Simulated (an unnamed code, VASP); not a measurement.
# SnGe2P2 in VASP and in the unnamed code

```
CELL_PARAMETERS angstrom
4.36182 0.00000 0.00000
0.00000 4.36182 0.00000
0.00000 0.00000 6.69534
ATOMIC_POSITIONS crystal
Sn 0.50000 0.50000 0.00000
Ge 0.00000 0.00000 0.32560
Ge 0.00000 0.00000 0.67440
P 0.00000 0.00000 0.88572
P 0.00000 0.00000 0.11428
```

Alike in both runs: task single point; functional PBE; k mesh 4 × 4 × 4; occupations gaussian, width 0.1 eV; no spin polarisation.

|  | VASP | unnamed code |
| --- | --- | --- |
| version | VASP 6.6.1 | unnamed code |
| potentials or method | VASP PAW PBE potentials, release 64 (Sn_d, Ge_d, P) | scalar-relativistic, plane waves, PAW |
| plane-wave cutoff (eV) | 520 | 420 |
| valence electrons in the cell | 52 | 52 |

```csv
,VASP,unnamed code,unnamed code less VASP
gap on the k mesh at the Fermi level (eV),none,none,-
rms of the force components (eV/Å),28.574,26.183,-2.3917
```

Atom by atom the forces differ by 2.573 eV/Å (rms over components). A gap of «none» marks a metal or a gap that the smearing closes.

Caveats: the k mesh is coarse (spacing up to 0.36 Å⁻¹), so the values aren't converged; forces of over 1 eV/Å show positions far from the minimum, so gaps and moduli don't describe the material at rest.

Run times:

- unnamed code: 4.5 s of wall time on 1 thread of an Arm Neoverse V2, started by `dft run input.yaml --threads 1 --pin off --max-ram 2560MiB --backend cpu --events-out ev --progress --plain --runs-dir out`.

Each run was timed once on a shared host, so it is rough. A time includes anything else that the run computed. The unnamed code was a development build. These times show the scale of the cost.
